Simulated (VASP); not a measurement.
All values below come from LDA (Ceperley-Alder, Perdew-Zunger), VASP's LDA PAW potentials (set 64) (plane waves; VASP 6.6.1).

VASP input:

INCAR:
```
SYSTEM=GaP
PREC=Accurate; ENCUT=520; LREAL=.False.
LASPH=.True.; ICHARG=11
EDIFF=1E-7; NELM=100; ALGO=Normal
LMAXMIX=4
ISMEAR=0; SIGMA=0.05
LWAVE=.False.; LCHARG=.False.; LORBIT=11
```

**KPOINTS**
```
k-points along high-symmetry lines
15
Line-mode
Reciprocal
  0.000000   0.000000   0.000000 ! GAMMA
 -0.500000  -0.500000   0.000000 ! X

 -0.500000  -0.500000   0.000000 ! X
 -0.375000  -0.375000   0.250000 ! U

 -0.375000  -0.000000   0.375000 ! K
  0.000000   0.000000   0.000000 ! GAMMA

  0.000000   0.000000   0.000000 ! GAMMA
 -0.000000   0.000000   0.500000 ! L

 -0.000000   0.000000   0.500000 ! L
 -0.500000  -0.250000   0.250000 ! W

 -0.500000  -0.250000   0.250000 ! W
 -0.500000  -0.500000   0.000000 ! X
```

File POSCAR:
```
GaP
1.0
  0.0000000000   2.6968005789   2.6968005789
  2.6968005789   0.0000000000   2.6968005789
  2.6968005789   2.6968005789   0.0000000000
Ga P
1 1
Cartesian
  0.0000000000   0.0000000000   0.0000000000
  1.3484002895   1.3484002895   1.3484002895
```

POTCAR, in this order: Ga_d P (LDA.64 set). Program: vasp_std. Read from the step before: CHGCAR.

Problem. What will the output report for the number of irreducible k-points (NKPTS), largest plane-wave count, number of space-group operations, FFT grid (NGX, NGY, NGZ)?

Solution. 
```
Quantity                                      Result
--------------------------------------  ------------
number of irreducible k-points (NKPTS)            90
largest plane-wave count                        1067
number of space-group operations                  24
FFT grid (NGX, NGY, NGZ)                28 × 28 × 28
```

The compound is GaP in the zinc blende structure. It was relaxed first.
